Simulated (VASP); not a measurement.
A convergence study with VASP on MgF2 (space group no. 136 when undisturbed): a few settings are varied, all else stays as given below, so the limit is that of these other settings. One atom is moved off its site, so that forces are finite.

```yaml
crystal:
  lattice:
    - [4.59690, 0.00000, 0.00000]
    - [0.00000, 4.59690, 0.00000]
    - [0.00000, 0.00000, 3.03475]
  atoms:
    - { symbol: Mg, position: [0.00000, 0.00000, 0.01648] }
    - { symbol: Mg, position: [0.50000, 0.50000, 0.50000] }
    - { symbol: F, position: [0.30300, 0.30300, 0.00000] }
    - { symbol: F, position: [0.80300, 0.19700, 0.50000] }
    - { symbol: F, position: [0.19700, 0.80300, 0.50000] }
    - { symbol: F, position: [0.69700, 0.69700, 0.00000] }
```

These are PBE GGA, VASP's PBE PAW potentials (set 64) (plane waves; VASP 6.6.1) values and carry that method's errors. The last row used: 400 eV cut-off, 10×10×16 Γ-centred mesh shifted by (0.5, 0.5, 0.5), Fermi-Dirac smearing of 0.050 eV, potentials Mg F. At this cut-off the pressures hold a sizeable negative Pulay stress, which a denser mesh doesn't remove: they show convergence with the mesh only, and even their sign can't be taken as the crystal's true PBE pressure.

```csv
setting,E (eV/atom),pressure (GPa),largest force (eV/Å),irreducible k-points
1×1×2 mesh,-5.2563,-3.81,0.501,1
2×2×2 mesh,-5.2743,-5.68,0.506,2
2×2×3 mesh,-5.2593,-5.18,0.506,4
3×3×4 mesh,-5.2600,-5.02,0.506,8
3×3×5 mesh,-5.2606,-4.92,0.506,12
4×4×5 mesh,-5.2605,-4.93,0.506,18
4×4×6 mesh,-5.2609,-4.91,0.506,18
5×5×7 mesh,-5.2603,-4.96,0.506,36
5×5×8 mesh,-5.2607,-4.92,0.506,36
6×6×8 mesh,-5.2607,-4.93,0.506,48
6×6×9 mesh,-5.2607,-4.93,0.506,60
7×7×10 mesh,-5.2606,-4.94,0.506,80
8×8×11 mesh,-5.2607,-4.93,0.506,120
9×9×13 mesh,-5.2607,-4.94,0.506,175
9×9×14 mesh,-5.2608,-4.92,0.506,175
10×10×16 mesh,-5.2607,-4.93,0.506,240
```

Left out are rungs that failed or repeat a setting and relaxations that didn't move; long series are thinned to 24 rows.

The structure is a typed MgF2 crystal (space group no. 136). The cell was not relaxed at this level, it is distorted from the ideal structure.
